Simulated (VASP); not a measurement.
Output of a VASP run:

OUTCAR:
```
 ion  position               nearest neighbor table
   1  0.500  0.500  0.500-   3 2.23   4 2.23   5 2.23   6 2.23   7 2.23   8 2.23
   2  0.000  0.000  0.000-   3 1.88   4 1.88   5 1.88   6 1.88   7 1.88   8 1.88
   3  0.771  0.771  0.229-   2 1.88   1 2.23
   4  0.229  0.229  0.771-   2 1.88   1 2.23
   5  0.229  0.771  0.771-   2 1.88   1 2.23
   6  0.771  0.229  0.229-   2 1.88   1 2.23
   7  0.771  0.229  0.771-   2 1.88   1 2.23
   8  0.229  0.771  0.229-   2 1.88   1 2.23
  LATTYP: Found a face centered cubic cell.
 ALAT       =     8.2154600000
 Subroutine PRICEL returns:
 Original cell was already a primitive cell.
 Subroutine GETGRP returns: Found 48 space group operations
The static configuration has the point symmetry O_h .
The dynamic configuration has the point symmetry O_h .
 Subroutine INISYM returns: Found 48 space group operations
 Subroutine IBZKPT returns following result:
 Found     10 irreducible k-points:

 Following reciprocal coordinates:
            Coordinates               Weight
  0.000000  0.000000  0.000000      1.000000
  0.200000  0.000000  0.000000      8.000000
  0.400000  0.000000  0.000000      8.000000
  0.200000  0.200000  0.000000      6.000000
  0.400000  0.200000  0.000000     24.000000
 -0.400000  0.200000  0.000000     24.000000
 -0.200000  0.200000  0.000000     12.000000
  0.400000  0.400000  0.000000      6.000000
 -0.400000  0.400000  0.000000     12.000000
 -0.400000  0.400000  0.200000     24.000000
   k-points           NKPTS =     10   k-points in BZ     NKDIM =     10   number of bands    NBANDS=     32
   number of dos      NEDOS =    301   number of ions     NIONS =      8
   total plane-waves  NPLWV =  64000
   dimension x,y,z NGX =    40 NGY =   40 NGZ =   40
   dimension x,y,z NGXF=    80 NGYF=   80 NGZF=   80
   ions per type =               1   1   6
   PREC   = accura    normal or accurate (medium, high low for compatibility)
   ISTART =      0    job   : 0-new  1-cont  2-samecut
   ICHARG =      2    charge: 1-file 2-atom 10-const
   ISPIN  =      1    spin polarized calculation?
   LNONCOLLINEAR =      F non collinear calculations
   LSORBIT =      F    spin-orbit coupling
   INIWAV =      1    electr: 0-lowe 1-rand  2-diag
   ENCUT  =  400.0 eV  29.40 Ry    5.42 a.u.   9.47  9.47  9.47*2*pi/ulx,y,z
   NELM   =    100;   NELMIN=  2; NELMDL= -5     # of ELM steps
   EDIFF  = 0.1E-05   stopping-criterion for ELM
   LREAL  =      F    real-space projection
   NLSPLINE    = F    spline interpolate recip. space projectors
   LMAXMIX     =    4 max onsite mixed and CHGCAR
   VOSKOWN=      0    Vosko Wilk Nusair interpolation
   EDIFFG = 0.1E-04   stopping-criterion for IOM
   NSW    =      0    number of steps for IOM
   NBLOCK =      1;   KBLOCK =      1    inner block; outer block
   IBRION =     -1    ionic relax: 0-MD 1-quasi-New 2-CG
   NFREE  =      0    steps in history (QN), initial steepest desc. (CG)
   ISIF   =      2    stress and relaxation
   ISYM   =      2    0-nonsym 1-usesym 2-fastsym
   TEIN   =    0.0    initial temperature
   TEBEG  =    0.0;   TEEND  =   0.0 temperature during run
   SMASS  =  -3.00    Nose mass-parameter (am)
   PSTRESS=    0.0 pullay stress
   NELECT =      54.0000    total number of electrons
   EFERMI =   0.00;   METHOD = LEGACY
   ISMEAR =    -1;   SIGMA  =   0.01  broadening in eV -4-tet -1-fermi 0-gaus
   IALGO  =     38    algorithm
   LDIAG  =      T    sub-space diagonalisation (order eigenvalues)
   IMIX   =      4    mixing-type and parameters
     AMIX     =   0.40;   BMIX     =  1.00
     AMIX_MAG =   1.60;   BMIX_MAG =  1.00
     AMIN     =   0.10
   GGA     = CA    functional components
   VOSKOWN =     0    Vosko Wilk Nusair interpolation
   LHFCALC =     F    Hartree Fock is set to
   LHFONE  =     F    Hartree Fock one center treatment
   AEXX    =    0.0000 exact exchange contribution
   IVDW    =     0    specifies the selected vdW correction
   LEPSILON=     F    determine dielectric tensor
   LRPA    =     F    only Hartree local field effects (RPA)
...
```

OSZICAR:
```
       N       E                     dE             d eps       ncg     rms          rms(c)
DAV:   1     0.515460913965E+03    0.51546E+03   -0.25016E+04   648   0.134E+03
DAV:   2    -0.458888199148E+00   -0.51592E+03   -0.50352E+03   792   0.395E+02
DAV:   3    -0.440142387732E+02   -0.43555E+02   -0.43435E+02   776   0.133E+02
DAV:   4    -0.447452292627E+02   -0.73099E+00   -0.73014E+00   736   0.201E+01
DAV:   5    -0.447632335090E+02   -0.18004E-01   -0.18000E-01   784   0.293E+00    0.158E+01
DAV:   6    -0.404307293725E+02    0.43325E+01   -0.16136E+01   816   0.235E+01    0.900E+00
DAV:   7    -0.402752257465E+02    0.15550E+00   -0.74760E-01   824   0.507E+00    0.276E+00
DAV:   8    -0.402131725720E+02    0.62053E-01   -0.53037E-02   848   0.187E+00    0.993E-01
DAV:   9    -0.402052306398E+02    0.79419E-02   -0.15861E-02   816   0.938E-01    0.231E-01
DAV:  10    -0.402056811831E+02   -0.45054E-03   -0.36237E-03   744   0.402E-01    0.120E-01
DAV:  11    -0.402057148949E+02   -0.33712E-04   -0.25713E-04   864   0.132E-01    0.768E-02
DAV:  12    -0.402057867295E+02   -0.71835E-04   -0.27112E-05   816   0.361E-02    0.809E-03
DAV:  13    -0.402057900198E+02   -0.32903E-05   -0.38203E-06   720   0.121E-02    0.122E-02
DAV:  14    -0.402057901641E+02   -0.14430E-06   -0.29093E-07   528   0.441E-03
   1 F= -.40205790E+02 E0= -.40205790E+02  d E =-.508484E-11
```

OUTCAR:
```
------------------------ aborting loop because EDIFF is reached ----------------------------------------
  FORCE on cell =-STRESS in cart. coord.  units (eV):
  Direction    XX          YY          ZZ          XY          YZ          ZX
  --------------------------------------------------------------------------------------
  Total       -5.8770709     -5.8770709     -5.8770709      0.0000000      0.0000000     -0.0000000
  in kB      -67.9259692    -67.9259692    -67.9259692      0.0000000      0.0000000     -0.0000000
  external PRESSURE =     -67.9259692 kB  Pullay stress =       0.0000000 kB
  volume of cell :      138.62
      direct lattice vectors                 reciprocal lattice vectors
     0.000000000  4.107730000  4.107730000    -0.121721730  0.121721730  0.121721730
     4.107730000  0.000000000  4.107730000     0.121721730 -0.121721730  0.121721730
     4.107730000  4.107730000  0.000000000     0.121721730  0.121721730 -0.121721730
 POSITION                                       TOTAL-FORCE (eV/Angst)
 -----------------------------------------------------------------------------------
      4.10773      4.10773      4.10773         0.000000      0.000000      0.000000
      0.00000      0.00000      0.00000        -0.000000     -0.000000     -0.000000
      4.10773      4.10773      6.33642         0.000000      0.000000     -0.415544
      4.10773      4.10773      1.87904         0.000000      0.000000      0.415544
      6.33642      4.10773      4.10773        -0.415544      0.000000      0.000000
      1.87904      4.10773      4.10773         0.415544      0.000000      0.000000
      4.10773      6.33642      4.10773         0.000000     -0.415544      0.000000
      4.10773      1.87904      4.10773         0.000000      0.415544      0.000000
 -----------------------------------------------------------------------------------
    total drift:                                0.000000      0.000000      0.000000
  FREE ENERGIE OF THE ION-ELECTRON SYSTEM (eV)
  ---------------------------------------------------
  free  energy   TOTEN  =       -40.2057901641 eV

  energy  without entropy=      -40.2057901641  energy(sigma->0) =      -40.20579016
```
(Selected blocks of OUTCAR.)

### POSCAR
```
NaSbF6
1
    0.0000000000     4.1077300000     4.1077300000
    4.1077300000     0.0000000000     4.1077300000
    4.1077300000     4.1077300000     0.0000000000
Na Sb F
1 1 6
Direct
  0.5000000000   0.5000000000   0.5000000000
  0.0000000000   0.0000000000   0.0000000000
  0.7712800000   0.7712800000   0.2287200000
  0.2287200000   0.2287200000   0.7712800000
  0.2287200000   0.7712800000   0.7712800000
  0.7712800000   0.2287200000   0.2287200000
  0.7712800000   0.2287200000   0.7712800000
  0.2287200000   0.7712800000   0.2287200000
```

Problem. Write an INCAR and KPOINTS that could have produced this output.

Solution. One answer among several that fit: the input of the run itself, LDA (Ceperley-Alder, Perdew-Zunger), plane waves, VASP's LDA PAW potentials (set 64).

**KPOINTS**
```
Automatic
0
gamma
5 5 5
```

INCAR:
```
SYSTEM = NaSbF6
PREC = Accurate; ENCUT = 400; LREAL = .FALSE.
LASPH = .TRUE.
EDIFF = 1E-6; NELM = 100; ALGO = Normal
LMAXMIX = 4
ISMEAR = -1; SIGMA = 0.01
ISIF = 2
LWAVE = .FALSE.; LCHARG = .FALSE.
```

POTCAR, in this order: Na_pv Sb F (LDA.64 set). Program: vasp_std.

At this cut-off the stress carries a Pulay error, which pulls relaxed volumes low.

The structure comes from a computed database's NaSbF6 entry (Fm-3m); how it stands against other phases isn't given here. The cell was not relaxed at this level.
